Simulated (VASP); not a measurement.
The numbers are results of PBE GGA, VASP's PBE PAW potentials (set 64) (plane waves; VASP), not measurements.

VASP ran on this input.

### INCAR
```
SYSTEM = GaZn35O35
PREC = Normal
ENCUT = 400
EDIFF = 1E-6
NELM = 100
ALGO = Fast
LREAL = Auto
LASPH = .TRUE.
ISMEAR = 0
SIGMA = 0.05
GGA = PE
LMAXMIX = 4
LWAVE = .FALSE.
LCHARG = .FALSE.
NELMIN = 4
ISYM = 0
ISPIN = 2
NUPDOWN = 3
MAGMOM = 71*0.0423
LORBIT = 11
LHYPERFINE = .TRUE.
```

POSCAR:
```
GaZn35O35
1.0
  4.9323206951  -8.5430314022   0.0000000000
  4.9323206951   8.5430314022   0.0000000000
  0.0000000000   0.0000000000  10.5847754187
Zn O Ga
35 35 1
Cartesian
  1.6438940094  -0.9476682671   2.6459635511
  1.6526019964   0.9507249629   0.0099406474
  1.6512189781  -0.9295495039   7.9018245204
  1.7581810465   1.0613359610   5.1697423209
  3.1546000905   1.9781211124   2.8644937940
  3.2909202939   3.7865216284   0.0067556609
  3.3159094464   1.8793718425   7.9252349645
  3.2430698691   3.6344963650   5.1628121382
  4.9290902583   4.7447076759   2.6450841108
  4.9448942459   6.6354454732  10.5710979349
  4.9157924135   4.7253909242   7.8980456360
  4.9494789135   6.6331031013   5.2803076460
  3.2918943844  -3.8012147086   2.6501323903
  3.2784233144  -1.8973736815   0.0112672881
  3.2919692491  -3.8005459516   7.9489961670
  3.2838953588  -1.8923671994   5.3096949508
  4.9166427105  -0.9154602920   2.6545695049
  4.8998973738   0.9652288842   0.0772302081
  4.9548824272  -0.9960138807   7.9938396963
  6.5375266606   1.8924542606   2.6552782477
  6.5688973996   3.8028014981   0.0107443610
  6.6249000519   1.9004476735   7.9948687514
  6.5629763330   3.7928995438   5.3076647009
  4.9176361554  -6.6406802174   2.6494226007
  4.9419343672  -4.7521705307  10.5711204011
  4.9749979427  -6.6580545759   7.9140210333
  4.9212997298  -4.7432030396   5.2982107320
  6.5640426939  -3.7873031509   2.6486697480
  6.5822977834  -1.9097450930   0.0142103870
  6.6089924979  -3.8327617828   7.9102139086
  6.6063133007  -1.9038704818   5.3165794189
  8.2251843530  -0.9538118164   2.6464321571
  8.2304414197   0.9484923629   0.0162414922
  8.2361760454  -0.9591128802   7.9527671107
  8.2370402739   0.9248464942   5.3166157353
  1.6635756553  -0.9054299727   4.6583401371
  1.6259507288   0.9458381071   2.0042219427
  1.6481117956  -0.9423993644   9.9183426665
  1.6835955578   0.9619601350   7.2026682047
  3.2798880011   3.8177451600   2.0004167053
  3.2879639827   1.8964230771   9.9222612425
  3.2948446377   3.7500460862   7.1968756779
  4.8988966577   4.7050206750   4.6576319140
  4.9375256922   6.6413950641   1.9998501097
  4.9271361922   4.7376114889   9.9146474526
  4.9437290202   6.6355873174   7.2890487278
  3.2695479757  -3.7906113800   4.6599761930
  3.2927927952  -1.8977330595   2.0231364928
  3.2868456505  -3.7973157537   9.9579495402
  3.3042317569  -1.9025957743   7.3128495829
  4.9545208382  -0.8917807825   4.6967364533
  4.8239867520   1.0090979373   2.1026721667
  4.9329242804  -0.9367098097   9.9982917923
  5.0052122843   0.9053345231   7.3280973478
  6.5291239290   1.8452219646   4.6976681284
  6.5758548088   3.7910776723   2.0232634043
  6.5626220583   1.8888686384   9.9994601482
  6.5869157945   3.7831523021   7.3113942229
  4.9110514974  -6.6418223677   4.6599014814
  4.9278756117  -4.7446330107   1.9934423904
  4.9398250223  -6.6532739690   9.9274102816
  4.9355490011  -4.7503483439   7.3049316544
  6.5587536169  -3.7812751751   4.6587697869
  6.5540044900  -1.8757509658   2.0248589608
  6.5864502011  -3.8009841493   9.9241127091
  6.5973037368  -1.9212816368   7.3189877228
  8.2359610939  -0.9602760805   4.6516928473
  8.1899502397   0.9549355112   2.0271002054
  8.2245537464  -0.9524391657   9.9608589732
  8.2467059568   0.9404474150   7.3192300210
  4.8583501864   0.9862761866   5.3525267452
```

File KPOINTS:
```
Automatic
0
G
 1 1 1
```

POTCAR, in this order: Zn O Ga (PBE.64 set). Program: vasp_gam. Read from the step before: WAVECAR.

The resulting files:

**OSZICAR**
```
       N       E                     dE             d eps       ncg     rms          rms(c)
DAV:   1    -0.311942785040E+03   -0.31194E+03   -0.15762E-05  1808   0.404E-02    0.718E-03
RMM:   2    -0.311942784773E+03    0.26716E-06   -0.77468E-06  1722   0.780E-03    0.278E-03
RMM:   3    -0.311942784789E+03   -0.16429E-07   -0.91348E-07  1094   0.221E-03    0.175E-03
RMM:   4    -0.311942784754E+03    0.35041E-07   -0.26164E-07  1044   0.130E-03
   1 F= -.31194278E+03 E0= -.31192861E+03  d E =-.283411E-01  mag=     3.0000
```

**OUTCAR**
```
------------------------ aborting loop because EDIFF is reached ----------------------------------------
  FORCE on cell =-STRESS in cart. coord.  units (eV):
  Direction    XX          YY          ZZ          XY          YZ          ZX
  --------------------------------------------------------------------------------------
  Total      -22.9841843    -23.9773145    -24.5766585     -1.3736680     -1.2800253      2.1505652
  in kB      -41.2823798    -43.0661620    -44.1426565     -2.4672741     -2.2990805      3.8626757
  external PRESSURE =     -42.8303994 kB  Pullay stress =       0.0000000 kB
  volume of cell :      892.02
      direct lattice vectors                 reciprocal lattice vectors
     4.932320695 -8.543031402  0.000000000     0.101372159 -0.058527234  0.000000000
     4.932320695  8.543031402  0.000000000     0.101372159  0.058527234  0.000000000
     0.000000000  0.000000000 10.584775419     0.000000000  0.000000000  0.094475316
 POSITION                                       TOTAL-FORCE (eV/Angst)
 -----------------------------------------------------------------------------------
      1.64389     -0.94767      2.64596        -0.009634      0.011378     -0.004372
      1.65260      0.95072      0.00994         0.000193     -0.000767     -0.000244
      1.65122     -0.92955      7.90182         0.008119      0.000989      0.007104
      1.75818      1.06134      5.16974         0.009714      0.003760      0.011977
      3.15460      1.97812      2.86449        -0.004791     -0.001196     -0.014309
      3.29092      3.78652      0.00676        -0.005517      0.005550     -0.002936
      3.31591      1.87937      7.92523         0.000131     -0.000866      0.008501
      3.24307      3.63450      5.16281        -0.004889     -0.004958      0.008894
      4.92909      4.74471      2.64508        -0.014882      0.007549     -0.000340
      4.94489      6.63545     10.57110         0.000495      0.002687     -0.007127
      4.91579      4.72539      7.89805        -0.001062     -0.005093      0.003671
      4.94948      6.63310      5.28031         0.004639     -0.004264      0.007881
      3.29189     -3.80121      2.65013        -0.007326      0.008915      0.003739
      3.27842     -1.89737      0.01127         0.004822      0.000615      0.001950
      3.29197     -3.80055      7.94900         0.005788     -0.003359      0.004351
      3.28390     -1.89237      5.30969         0.014597     -0.002180      0.001891
      4.91664     -0.91546      2.65457         0.001940     -0.001067      0.005200
      4.89990      0.96523      0.07723        -0.001447     -0.000329      0.002217
      4.95488     -0.99601      7.99384         0.003655     -0.002592      0.001301
      6.53753      1.89245      2.65528        -0.003919     -0.000615     -0.002558
      6.56890      3.80280      0.01074         0.001619     -0.000368     -0.000158
      6.62490      1.90045      7.99487        -0.000755     -0.001016     -0.000939
      6.56298      3.79290      5.30766         0.007668     -0.001012      0.004648
      4.91764     -6.64068      2.64942         0.008922      0.012945      0.001993
      4.94193     -4.75217     10.57112        -0.001683      0.000820     -0.006196
      4.97500     -6.65805      7.91402         0.008638      0.004216      0.005865
      4.92130     -4.74320      5.29821        -0.001954      0.008175      0.001659
      6.56404     -3.78730      2.64867        -0.009539     -0.005622      0.010620
      6.58230     -1.90975      0.01421        -0.000260      0.004457     -0.001372
      6.60899     -3.83276      7.91021         0.002633     -0.003532      0.009416
      6.60631     -1.90387      5.31658        -0.005842     -0.006625      0.008092
      8.22518     -0.95381      2.64643        -0.018455      0.005361     -0.007959
      8.23044      0.94849      0.01624        -0.003213     -0.005561     -0.001756
      8.23618     -0.95911      7.95277         0.004668     -0.011270      0.002354
      8.23704      0.92485      5.31662         0.002694     -0.002251      0.002206
      1.66358     -0.90543      4.65834        -0.004307      0.003526     -0.003581
      1.62595      0.94584      2.00422         0.006877      0.005412     -0.003468
      1.64811     -0.94240      9.91834        -0.002499      0.004662     -0.006107
      1.68360      0.96196      7.20267         0.010214     -0.001831     -0.005618
      3.27989      3.81775      2.00042         0.002112     -0.014589     -0.008383
      3.28796      1.89642      9.92226         0.001919      0.001239     -0.000192
      3.29484      3.75005      7.19688         0.012395     -0.007775      0.004619
      4.89890      4.70502      4.65763         0.005830     -0.001601     -0.004217
      4.93753      6.64140      1.99985        -0.007453      0.005348      0.001796
      4.92714      4.73761      9.91465        -0.005172     -0.006592      0.001354
      4.94373      6.63559      7.28905         0.011829     -0.003362     -0.005328
      3.26955     -3.79061      4.65998        -0.013450      0.005073      0.003539
      3.29279     -1.89773      2.02314        -0.010119      0.006425      0.002838
      3.28685     -3.79732      9.95795        -0.007572     -0.004404     -0.011019
      3.30423     -1.90260      7.31285         0.000232      0.001832     -0.003893
      4.95452     -0.89178      4.69674         0.003262      0.013260      0.007050
      4.82399      1.00910      2.10267        -0.002136      0.007010     -0.000502
      4.93292     -0.93671      9.99829         0.002410      0.010151     -0.006654
      5.00521      0.90533      7.32810         0.005451     -0.000354      0.007936
      6.52912      1.84522      4.69767         0.012999     -0.005083      0.002384
      6.57585      3.79108      2.02326        -0.010460     -0.006176     -0.000253
      6.56262      1.88887      9.99946        -0.001500     -0.004168     -0.007942
      6.58692      3.78315      7.31139        -0.001448     -0.007784     -0.002783
      4.91105     -6.64182      4.65990        -0.003849     -0.011698     -0.007907
      4.92788     -4.74463      1.99344        -0.017295      0.003967     -0.001079
      4.93983     -6.65327      9.92741        -0.003675     -0.003024     -0.000185
      4.93555     -4.75035      7.30493         0.002295     -0.005331     -0.002533
      6.55875     -3.78128      4.65877         0.006083     -0.004442     -0.005731
      6.55400     -1.87575      2.02486        -0.002045      0.003035      0.000733
      6.58645     -3.80098      9.92411         0.006740     -0.005085      0.001153
      6.59730     -1.92128      7.31899         0.006656      0.005094      0.004626
      8.23596     -0.96028      4.65169         0.012017      0.005349     -0.006048
      8.18995      0.95494      2.02710        -0.007540      0.006614      0.000030
      8.22455     -0.95244      9.96086        -0.001198      0.002821     -0.006760
      8.24671      0.94045      7.31923        -0.000104     -0.001833      0.000696
      4.85835      0.98628      5.35253        -0.003265     -0.008561     -0.003838
 -----------------------------------------------------------------------------------
    total drift:                                0.014233      0.002817      0.037007
  FREE ENERGIE OF THE ION-ELECTRON SYSTEM (eV)
  ---------------------------------------------------
  free  energy   TOTEN  =      -311.9427847542 eV

  energy  without entropy=     -311.9144436250  energy(sigma->0) =     -311.92861419

 total charge

# of ion       s       p       d       tot
------------------------------------------
    1        0.451   0.454   9.884  10.789
    2        0.452   0.452   9.881  10.785
    3        0.447   0.443   9.881  10.771
    4        0.471   0.391   9.830  10.691
    5        0.494   0.389   9.818  10.701
    6        0.452   0.452   9.881  10.785
    7        0.449   0.447   9.882  10.778
    8        0.472   0.391   9.829  10.692
    9        0.451   0.454   9.884  10.789
   10        0.450   0.448   9.880  10.777
   11        0.447   0.443   9.881  10.771
   12        0.448   0.438   9.880  10.765
   13        0.451   0.453   9.883  10.786
...
```
(Selected blocks of OUTCAR.)

At this cut-off the stress carries a Pulay error, which pulls relaxed volumes low.  The supercell is sampled at Γ alone, which is coarse: total energies, pressure and levels can be off, energies of defects by several tenths of an eV.

The cell is a supercell with a defect, built from ZnO (wurtzite): Ga_Zn-vac_O (Ga on a Zn site beside an oxygen vacancy), neutral.  NUPDOWN holds the total moment at 3 μB. This is an excited high-spin state, not the ground state: the highest filled spin-up level lies at 3.09 eV, far above the lowest empty spin-down level at 0.77 eV.
